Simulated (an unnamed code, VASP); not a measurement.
# Cross-check of Pd (Pd wire along [110], 14 atoms a period) between VASP and the unnamed code

Wanted: the spread between two codes on one cell, functional and k mesh. Of the first pair: The structure shown is the start of the unnamed-code relaxation below; VASP solves that cell, so the two are compared at the walk's first step.

Main program and level: unnamed code; plane waves, with VASP 6.6.1 beside it; PBE.

## 1. Starting point

The cell holds 14 atoms: 14 Pd. Its edges and angles: a = 14.680 Å, b = 15.158 Å, c = 2.786 Å, α = 90.0°, β = 90.0°, γ = 90.0°. Vacuum lies along a and b. The structure's axis is c.

## 2. The unnamed code: relaxation, PBE

The unnamed code runs on its PAW soft_1 files.

The two programs are compared at the cell with which this relaxation starts, whose forces are those of its first step.

input.yaml reads:

```yaml
crystal:
  lattice:
    - [14.68, 0.0, 0.0]
    - [0.0, 15.158, 0.0]
    - [0.0, 0.0, 2.7860007179]
  atoms:
    - { symbol: Pd, position: [0.365803815, 0.683797453, 0.0] }
    - { symbol: Pd, position: [0.365803815, 0.500000071, 0.0] }
    - { symbol: Pd, position: [0.634196185, 0.683797453, 0.0] }
    - { symbol: Pd, position: [0.634196185, 0.500000071, 0.0] }
    - { symbol: Pd, position: [0.231607629, 0.40810138, 0.5] }
    - { symbol: Pd, position: [0.231607629, 0.591898762, 0.5] }
    - { symbol: Pd, position: [0.5, 0.224303998, 0.5] }
    - { symbol: Pd, position: [0.5, 0.40810138, 0.5] }
    - { symbol: Pd, position: [0.5, 0.591898762, 0.5] }
    - { symbol: Pd, position: [0.5, 0.775696144, 0.5] }
    - { symbol: Pd, position: [0.768392371, 0.40810138, 0.5] }
    - { symbol: Pd, position: [0.768392371, 0.591898762, 0.5] }
    - { symbol: Pd, position: [0.365803815, 0.316202689, 0.0] }
    - { symbol: Pd, position: [0.634196185, 0.316202689, 0.0] }
kpoints:
  mp_grid: { grid: [1, 1, 29] }
scf:
  occupations: { method: fermi_dirac, width: 0.05 }
hamiltonian:
  xc: pbe
  pseudopotentials: { kind: paw, paw: { folder: soft_1 } }
relax:
  cell: { fix: [a, b, alpha, beta, gamma] }
  max_steps: 45
  f_tol: 0.03
```

Run with:

```bash
$ dft run input.yaml --threads 4 --pin off --max-ram 16384MiB --backend cpu --events-out ev --progress --plain --runs-dir out
```

Numbers of over 12 decimals in the logs are rounded to 6 here.

The program printed:

```text
Engine: dft, aarch64-unknown-linux-gnu
Pseudopotentials: kind: paw
Pseudopotential: Pd, paw, valence charge 18, recommended cutoff 420 eV (normal), soft_1/Pd.paw
Functional definition: PBE
  parameter kappa = 0.804
  parameter beta = 0.066725
  exchange = pbe_x(kappa = kappa, mu = beta*pi^2/3)
  correlation = pbe_c(beta = beta)
Crystal: 14 atoms, lattice volume = 619.939 Å³
Basis set: ecut = 420 eV, 12115 PW (Γ), exchange–correlation on 200×216×40 points (8 copies of the dense FFT grid, shifted against one another)
Bands: 152, of which v1, the nominal top of the filled ones, is band 126 counted from 1 (125 counted from 0)
Symmetry: 8 space group operations
Space group: Pmmm (ITA 47), of the structure as read, at distance tolerance 8.5e-5 Å
k-points: 15 of 29
Non-local potential: Pd, projectors of the file, l = 0: 2, l = 1: 2, l = 2: 2, l = 3: 1
PAW form: soft (Blöchl's): semilocal exchange-correlation on the pseudo side does not see the compensation charge
PAW one-centre angular grid: Pd, 590 points (default); XC on 64 Gauss nodes
Initial density: superposition of atomic densities (neutral atoms: chi_scale 0, normalization atom)
Initial wavefunctions: pseudopotential atomic-orbital guess
Functional: x = pbe(κ = 0.804, μ = 0.219515), c = pbe(β = 0.066725)
SCF iter   1: F=—  HF=-97625.559881 eV  |F-HF|=—  |Δ(HF+E_count)|=         —  Δρ=9.48e-2  dr2=7.57e1  ethr=3.10e-3  ⟨swp⟩=6.4  Hψ=8357  notcnv=0  defer=63
preconditioner: auto → LDOS  [metal: Δε(μ)=0.011 eV  Ē_g=5.324 eV  σ=0.050 eV  W_gap=0.06  n_scr=114 (ndim 8)  ℏωp=17.6 eV  f_vac=0.582  D(μ)=27.06/eV (n_scr^D=234)  β→1.0]
SCF iter   2: F=—  HF=-97627.895172 eV  |F-HF|=—  |Δ(HF+E_count)|=    2.34e0  Δρ=1.02e-1  dr2=6.25e1  ethr=3.10e-3  ⟨swp⟩=3.7  Hψ=6024  notcnv=0  defer=179
SCF iter   3: F=—  HF=-97612.336352 eV  |F-HF|=—  |Δ(HF+E_count)|=    1.56e1  Δρ=1.69e-2  dr2=3.16e0  ethr=3.10e-3  ⟨swp⟩=3.1  Hψ=5478  notcnv=0  defer=229
SCF iter   4: F=—  HF=-97612.371227 eV  |F-HF|=—  |Δ(HF+E_count)|=   3.49e-2  Δρ=5.49e-3  dr2=1.66e0  ethr=1.25e-3  ⟨swp⟩=2.6  Hψ=3525  notcnv=0  defer=219
SCF iter   5: F=—  HF=-97612.296512 eV  |F-HF|=—  |Δ(HF+E_count)|=   7.47e-2  Δρ=3.92e-3  dr2=2.75e-1  ethr=6.57e-4  ⟨swp⟩=2.0  Hψ=2318  notcnv=0  defer=219
SCF iter   6: F=—  HF=-97612.288378 eV  |F-HF|=—  |Δ(HF+E_count)|=   8.13e-3  Δρ=1.20e-3  dr2=1.56e-2  ethr=1.09e-4  ⟨swp⟩=2.0  Hψ=2551  notcnv=0  defer=219
SCF iter   7: F=—  HF=-97612.288713 eV  |F-HF|=—  |Δ(HF+E_count)|=   3.35e-4  Δρ=5.65e-4  dr2=4.11e-3  ethr=6.19e-6  ⟨swp⟩=2.0  Hψ=3181  notcnv=0  defer=219
SCF iter   8: F=—  HF=-97612.289038 eV  |F-HF|=—  |Δ(HF+E_count)|=   3.25e-4  Δρ=2.64e-4  dr2=8.99e-4  ethr=1.63e-6  ⟨swp⟩=2.0  Hψ=3190  notcnv=0  defer=219
SCF iter   9: F=—  HF=-97612.289002 eV  |F-HF|=—  |Δ(HF+E_count)|=   3.60e-5  Δρ=1.30e-4  dr2=2.34e-4  ethr=3.57e-7  ⟨swp⟩=2.0  Hψ=2973  notcnv=0  defer=219
SCF iter  10: F=—  HF=-97612.289002 eV  |F-HF|=—  |Δ(HF+E_count)|=   3.03e-7  Δρ=8.73e-5  dr2=1.03e-4  ethr=9.30e-8  ⟨swp⟩=2.1  Hψ=2696  notcnv=0  defer=219
SCF iter  11: F=—  HF=-97612.289006 eV  |F-HF|=—  |Δ(HF+E_count)|=   3.43e-6  Δρ=4.89e-5  dr2=2.97e-5  ethr=4.07e-8  ⟨swp⟩=1.5  Hψ=2077  notcnv=0  defer=219
SCF iter  12: F=—  HF=-97612.289123 eV  |F-HF|=—  |Δ(HF+E_count)|=   1.18e-4  Δρ=1.62e-5  dr2=3.51e-6  ethr=1.18e-8  ⟨swp⟩=1.9  Hψ=2751  notcnv=0  defer=219
SCF iter  13: F=—  HF=-97612.289123 eV  |F-HF|=—  |Δ(HF+E_count)|=   1.57e-7  Δρ=9.93e-6  dr2=1.18e-6  ethr=1.39e-9  ⟨swp⟩=2.0  Hψ=3047  notcnv=0  defer=219
SCF iter  14: F=—  HF=-97612.289124 eV  |F-HF|=—  |Δ(HF+E_count)|=   2.46e-7  Δρ=5.56e-6  dr2=4.16e-7  ethr=4.67e-10  ⟨swp⟩=2.1  Hψ=2799  notcnv=0  defer=219
SCF iter  15: F=—  HF=-97612.289124 eV  |F-HF|=—  |Δ(HF+E_count)|=   1.47e-8  Δρ=3.04e-6  dr2=1.08e-7  ethr=1.65e-10  ⟨swp⟩=1.9  Hψ=2327  notcnv=0  defer=219
SCF iter  16: F=-97612.289124 eV  HF=-97612.289124 eV  |F-HF|=2.46e-8  |Δ(HF+E_count)|=   1.39e-8  Δρ=1.48e-6  dr2=3.36e-8  ethr=3.97e-11  ⟨swp⟩=4.0  Hψ=6331  notcnv=0
SCF 1 converged in 16 iterations: F = -97612.289124 eV  dr2 = 3.36e-8
  greatest PAW one-centre occupation: 0.999 electrons in one spin orbital (limit 2), on the Pd atom at site 11 (counted from 0), in its partial waves of l = 0
relax step   1: F+E_penalty+E_count = -97612.28912369 eV  Δ(F+E_penalty+E_count) = +0.000e0 eV  max|allowed force component| = 4.311e-1 eV/Å  Δτ_max = 0.0000 Å  P = -2.051 GPa  Ω = 619.939 Å³  fix = [a, b, alpha, beta, gamma]  reactions: a -1.620, b -1.291 GPa  (16 SCF iters, dr2 threshold 1.00e-7 eV, accepted)
[...]
relax step   5: F+E_penalty+E_count = -97612.60645673 eV  Δ(F+E_penalty+E_count) = -1.200e-3 eV  max|allowed force component| = 1.248e-2 eV/Å  Δτ_max = 0.0146 Å  P = +0.003 GPa  Ω = 598.142 Å³  energy of the carried Pulay correction = +2.665e-3 eV  fix = [a, b, alpha, beta, gamma]  reactions: a +0.000, b -0.043 GPa  (10 SCF iters, dr2 threshold 9.61e-8 eV, accepted)
[...]
relax step   6: F+E_penalty+E_count = -97612.60666026 eV  Δ(F+E_penalty+E_count) = -2.035e-4 eV  max|allowed force component| = 8.303e-3 eV/Å  Δτ_max = 0.0083 Å  P = -0.020 GPa  Ω = 598.246 Å³  energy of the carried Pulay correction = +2.652e-3 eV  fix = [a, b, alpha, beta, gamma]  reactions: a -0.027, b -0.044 GPa  (10 SCF iters, dr2 threshold 6.65e-9 eV, accepted)
[...]
relax step   7: F+E_penalty+E_count = -97612.60268446 eV  Δ(F+E_penalty+E_count) = +3.976e-3 eV  max|allowed force component| = 8.331e-3 eV/Å  Δτ_max = 0.0000 Å  P = -0.010 GPa  Ω = 598.246 Å³  fix = [a, b, alpha, beta, gamma]  reactions: a -0.021, b -0.039 GPa  stress off target by 2.78e-2 GPa on what of the cell is left free  SCF on the basis re-selected at this cell (its energy is not comparable with the rows above)  (8 SCF iters)
basis re-selected at this cell: Δ(F+E_penalty+E_count) = +3.976e-3 eV, ΔP = +0.010 GPa vs the last step (what re-selecting the basis moved, of the pressure what is left beyond the Pulay correction that the steps carried, after the strain that the cell walked since its last selection, with what the two solves' SCF thresholds leave and, on support functions, any second-order correction that the steps lacked; it is no measure of the basis error at this ecutwfc). The dense FFT grid was sized anew with the basis: this SCF ran on 100×108×18 points, the steps before it on 100×108×20, so part of this shift can come from that change (see relax.cell in the input reference). [rest of the remark cut]
SCF converged after 8 iterations
Free energy (F): -97612.602684 eV
Harris-Foulkes:  -97612.602684 eV  (|F-HF|=2.91e-11)
Internal energy: -97612.324200 eV  (E = F + TS)
E sigma→0 (E₀):  -97612.463442 eV
Entropy (-TS):   -0.278485 eV (-19.892 meV/atom)
Fermi energy:    3.503464 eV
--- Per-component energies (eV) ---
  E_band       = -5919.214651
  E_kinetic    = 6283.729368
  E_local      = -183504.468918  (includes V_loc(G=0)·N_el)
  E_nonlocal   = 5198.544403
  E_hartree    = 87263.396113
  E_xc         = -1927.248878
  E_vxc        = -2435.172087  (∫ρ·V_xc dr)
  E_paw        = -53361.209887  (= ΣΔE_a)
  E_vpaw       = -5988.642185  (= ΣTr[D̂ρ^β])
  E_aug_tail   = 0.003278  (compensation charges beyond the density's cutoff)
  E_ewald      = 42434.930321
  E_smearing   = -0.278485  (= −TS)
  E_closure    = -0.000000  (closes the sum)
  Σ components = -97612.602684   (vs F -97612.602684, Δ=0.00e0)
--- Forces (eV/Å), atoms counted from 1 ---
  atom   1  Pd     0.00329743    -0.00004459    -0.00000000
  atom   2  Pd     0.00214736    -0.00000000    -0.00000000
  atom   3  Pd    -0.00329743    -0.00004459    -0.00000000
  atom   4  Pd    -0.00214736     0.00000000     0.00000000
  atom   5  Pd    -0.00346526     0.00231806     0.00000000
  atom   6  Pd    -0.00346526    -0.00231806    -0.00000000
  atom   7  Pd    -0.00000000     0.00581194     0.00000000
  atom   8  Pd     0.00000000    -0.00833113    -0.00000000
  atom   9  Pd    -0.00000000     0.00833113     0.00000000
  atom  10  Pd     0.00000000    -0.00581194    -0.00000000
  atom  11  Pd     0.00346526     0.00231806     0.00000000
  atom  12  Pd     0.00346526    -0.00231806    -0.00000000
  atom  13  Pd     0.00329743     0.00004459     0.00000000
  atom  14  Pd    -0.00329743     0.00004459     0.00000000
  max |Σ_I F_I| component: 4.34e-19 eV/Å
--- Stress (GPa, compression-positive) ---
       -0.020668       0.000000       0.000000
        0.000000      -0.038564      -0.000000
        0.000000      -0.000000       0.027793
  P = ⅓ Tr σ = -0.0105 GPa (-0.105 kbar)
--- Relaxed structure (6 steps of the walk, 6 accepted, 1 SCFs on fresh bases) ---
  F+E_penalty+E_count = -97612.60268446 eV   max|allowed force component| = 8.331e-3 eV/Å   (the final SCF, on the basis selected at the relaxed cell)
  cell:  # Å, volume = 598.2460 Å³
    - [14.68, 0, 0]
    - [0, 15.158, 0]
    - [0, 0, 2.688511]
  atoms:
    - { symbol: Pd, position: [0.360946, 0.684861, 3.212234849285521e-19] }
    - { symbol: Pd, position: [0.365629, 0.500000, 0] }
    - { symbol: Pd, position: [0.639054, 0.684861, 3.2122348492855203e-19] }
    - { symbol: Pd, position: [0.634371, 0.500000, 0] }
    - { symbol: Pd, position: [0.231848, 0.410263, 0.5] }
    - { symbol: Pd, position: [0.231848, 0.589737, 0.5] }
    - { symbol: Pd, position: [0.5, 0.232343, 0.5] }
    - { symbol: Pd, position: [0.5, 0.409536, 0.5] }
    - { symbol: Pd, position: [0.5, 0.590464, 0.5] }
    - { symbol: Pd, position: [0.5, 0.767657, 0.5] }
    - { symbol: Pd, position: [0.768152, 0.410263, 0.5] }
    - { symbol: Pd, position: [0.768152, 0.589737, 0.5] }
    - { symbol: Pd, position: [0.360946, 0.315139, -3.2122348492855193e-19] }
    - { symbol: Pd, position: [0.639054, 0.315139, -3.212234849285521e-19] }
```

Elapsed: 3.5 min, on 4 threads of Arm Neoverse V2, shared host; peak memory 2.3 GiB.

Reading the cycles: dr2 is the Hartree energy of the density residual (eV), the measure of convergence; HF is the Harris–Foulkes estimate of the energy, which meets the free energy F at convergence.

(Continued in part 2 of 2.)

[Lines on the potential files, build, host, timing and source positions are cut from VASP's logs without a mark.]

[Logs are printed without paths, hosts, clocks, repeated set-up lines and the standing remarks that a program may print on its own settings, such as how far it seeks lower states.]

[Hosts, paths, dates, database ids (printed as entryN), source tags and the programs' standing remarks are cut or masked in the printed files.]

[VASP runs that did not converge can be left out without a line of their own.]
